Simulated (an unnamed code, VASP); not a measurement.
# Cross-check of BHN (BN(111) slab, H on both faces) between VASP and the unnamed code, part 2 of 2

One calculation is typed for both programs; each brings its own data sets. How far apart do they land? The cell is taken from a series of runs on this material, whose earlier steps may have relaxed, scaled, displaced or heated it; both programs get it as it stands.

VASP 6.6.1 and the unnamed code.

So far: The structure; the unnamed code: single point, LDA.

### Step 3. VASP: single point, LDA

Level of this step: LDA; plane waves and PAW (B, N, H) (VASP).

The same cell, functional (in two slightly different forms), mesh and smearing now go to VASP, with its own data sets.

Lines of VASP's logs that name or quote its potential files are left out.

The input, INCAR:

```
SYSTEM = BHN
PREC = Accurate
ENCUT = 520
EDIFF = 1E-06
NELM = 120
ISMEAR = -1
SIGMA = 0.025
LREAL = Auto
ALGO = Normal
GGA = PW92
NBANDS = 336
LORBIT = 11
LWAVE = .FALSE.
LCHARG = .FALSE.
ISIF = 2
LASPH = .TRUE.
GGA_COMPAT = .FALSE.
EFERMI = MIDGAP
NCORE = 4
```

The input, POSCAR:

```
BHN
1.0
   12.7844900000      0.0000000000      0.0000000000
    6.3922500000     11.0716900000      0.0000000000
    0.0000000000      0.0000000000     16.8196200000
B N H
50 50 50
Direct
    0.1331900000      0.1337000000      0.4503700000
    0.0665400000      0.0670200000      0.5715600000
    0.1331900000      0.3337000000      0.4503900000
    0.0665200000      0.2670300000      0.5715800000
    0.1331900000      0.5336900000      0.4503700000
    0.0665200000      0.4670400000      0.5715800000
    0.1332000000      0.7336900000      0.4503500000
    0.0665300000      0.6670400000      0.5715600000
    0.1332100000      0.9336900000      0.4503500000
    0.0665400000      0.8670200000      0.5715500000
    0.3331900000      0.1337000000      0.4503700000
    0.2665300000      0.0670300000      0.5715600000
    0.3331900000      0.3337000000      0.4503700000
    0.2665400000      0.2670300000      0.5715700000
    0.3332000000      0.5336900000      0.4503600000
    0.2665300000      0.4670300000      0.5715700000
    0.3332000000      0.7336900000      0.4503500000
    0.2665300000      0.6670300000      0.5715500000
    0.3332000000      0.9337000000      0.4503600000
    0.2665400000      0.8670200000      0.5715500000
    0.5332000000      0.1337000000      0.4503600000
    0.4665400000      0.0670300000      0.5715600000
    0.5332000000      0.3336900000      0.4503600000
    0.4665300000      0.2670300000      0.5715600000
    0.5332000000      0.5336900000      0.4503500000
    0.4665400000      0.4670200000      0.5715500000
    0.5332000000      0.7337000000      0.4503500000
    0.4665300000      0.6670300000      0.5715500000
    0.5331900000      0.9337000000      0.4503500000
    0.4665300000      0.8670300000      0.5715500000
[... 114 atom lines left out ...]
    0.7998900000      0.4003400000      0.3570700000
    0.8665000000      0.4670500000      0.6432800000
    0.7998800000      0.6003400000      0.3570600000
    0.8665100000      0.6670600000      0.6432700000
    0.7998700000      0.8003400000      0.3570500000
    0.8665200000      0.8670400000      0.6432600000
```

The input, KPOINTS:

```
Automatic mesh
0
Gamma
1 1 1
0 0 0
```

PAW data sets: B, N and H (LDA family, release 64).

On the command line:

```console
mpirun -np 16 vasp_gam
```

Numbers of over 12 decimals in the logs are rounded to 6 here.

The log of the run:

```text
[banner, memory and clock lines left out]
running   16 mpi-ranks, on    1 nodes
[...]
|                                                                             |
|               ----> ADVICE to this user running VASP <----                  |
|                                                                             |
|     You enforced a specific xc type in the INCAR file but a different       |
|     [... a line on the potential file left out ...]
|     I HOPE YOU KNOW WHAT YOU ARE DOING!                                     |
|                                                                             |

 LDA part: xc-table for (Slater(with rela. corr.)+PW92), standard interpolation
 POSCAR, INCAR and KPOINTS ok, starting setup
[...]
entering main loop
       N       E                     dE             d eps       ncg     rms          rms(c)
DAV:   1     0.459227560754E+04    0.45923E+04   -0.21761E+05   688   0.119E+03
DAV:   2    -0.557004461561E+03   -0.51493E+04   -0.48695E+04   960   0.302E+02
DAV:   3    -0.120610433668E+04   -0.64910E+03   -0.64415E+03   872   0.119E+02
DAV:   4    -0.122749145215E+04   -0.21387E+02   -0.21334E+02   864   0.223E+01
[...]
DAV:  26    -0.112592640859E+04   -0.16350E-05   -0.28320E-07   536   0.599E-04    0.306E-04
DAV:  27    -0.112592640964E+04   -0.10522E-05   -0.68519E-08   536   0.299E-04    0.299E-04
DAV:  28    -0.112592640996E+04   -0.31748E-06   -0.11434E-08   560   0.144E-04
   1 F= -.11259264E+04 E0= -.11259264E+04  d E =-.672925E-11
```

Parts of OUTCAR (step 3):

```text
  FREE ENERGIE OF THE ION-ELECTRON SYSTEM (eV)
  ---------------------------------------------------
  free  energy   TOTEN  =     -1125.9264099556 eV

  energy  without entropy=    -1125.9264099556  energy(sigma->0) =    -1125.92640996
```

### Step 4. Side by side

Known differences besides the potentials themselves: the cutoff is 420 eV in the unnamed code and 520 eV in VASP (PREC = Accurate, projectors in real space); VASP's log shows a relativistic correction to its local exchange, the unnamed code's none. Total energies have different zeros and are not compared.

Both answers:

```
              quantity  unnamed  VASP  difference
gap on the k mesh (eV)   1.367  1.358      +0.008
```

The largest component of a force difference here is 54 meV/Å. A gap on the mesh is an upper bound, since the band edges may lie between its points. Where the cell holds vacuum, a pressure given here is an average over it and none of the material.

### Step 5. Results

```yaml
r_m_s_force_difference_single_point_lda: 16 meV/Å
```

The r.m.s. force difference is 16 meV/Å (single point, LDA), beyond the 12 meV/Å picked in this series as the mark of a large difference. What causes the difference of the single point, LDA pair stays open here. How closely two codes agree says nothing of how well the functional describes the real material.

[Lines on the potential files, build, host, timing and source positions are cut from VASP's logs without a mark.]

[Logs are printed without paths, hosts, clocks, repeated set-up lines and the standing remarks that a program may print on its own settings, such as how far it seeks lower states.]

[Hosts, paths, dates, database ids (printed as entryN), source tags and the programs' standing remarks are cut or masked in the printed files.]

[VASP runs that did not converge can be left out without a line of their own.]
